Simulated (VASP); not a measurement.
Consider the following.

```xyz
2
Lattice="4.2592 0.0000 0.0000 0.0000 4.2592 0.0000 0.0000 0.0000 4.2592" Properties=species:S:1:pos:R:3 pbc="T T T"
Cs     0.0000     0.0000     0.0000
Br     2.1296     2.1296     2.1296
```

The numbers are results of vdW-DF-cx, VASP's PBE PAW potentials (set 64) (plane waves; VASP 6.6.1), not measurements. Settings: 520 eV cut-off, 7×7×7 Γ-centred mesh, tetrahedra with Blöchl corrections, potentials Cs_sv Br. Only 12 bands were computed for the cell's 16 electrons, so the density of states high in the conduction band lacks the contribution of further empty bands and is too low there.

Unless said otherwise, spin-orbit coupling is left out, though it shifts the bands of the heavy elements here.

Q: Tabulate the total density of states (states/eV per cell) against energy (eV; zero at the valence-band maximum or, without a gap, the Fermi level).

A: 
```
E (eV) | DOS (states/eV)
    -9.95 |  0.00
    -9.47 |  0.00
    -8.99 |  0.00
    -8.51 |  0.00
    -8.15 |  0.00
    -7.67 |  0.00
    -7.19 |  0.00
    -6.71 | ############################## 8.91
    -6.23 | ##################### 6.27
    -5.75 |  0.00
    -5.39 |  0.00
    -4.91 |  0.00
    -4.43 |  0.00
    -3.95 |  0.00
    -3.47 |  0.00
    -2.99 |  0.00
    -2.51 |  0.00
    -2.15 |  0.00
    -1.67 |  0.00
    -1.19 | ### 0.94
    -0.71 | ############### 4.40
    -0.23 | ############################# 8.61
     0.25 |  0.00
     0.61 |  0.00
     1.09 |  0.00
     1.57 |  0.00
     2.05 |  0.00
     2.53 |  0.00
     3.01 |  0.00
     3.49 |  0.00
     3.85 |  0.00
     4.33 |  0.00
     4.81 |  0.02
     5.29 | # 0.41
     5.77 | ####### 2.16
     6.25 | ############ 3.69
     6.61 | ######### 2.57
     7.09 | ##### 1.52
     7.57 | ############# 3.93
     8.05 | ########### 3.21
```
Within 2 eV below the valence-band maximum the largest weight inside VASP's projection spheres is Br p.

The compound is CsBr in the CsCl type structure. It was relaxed first.
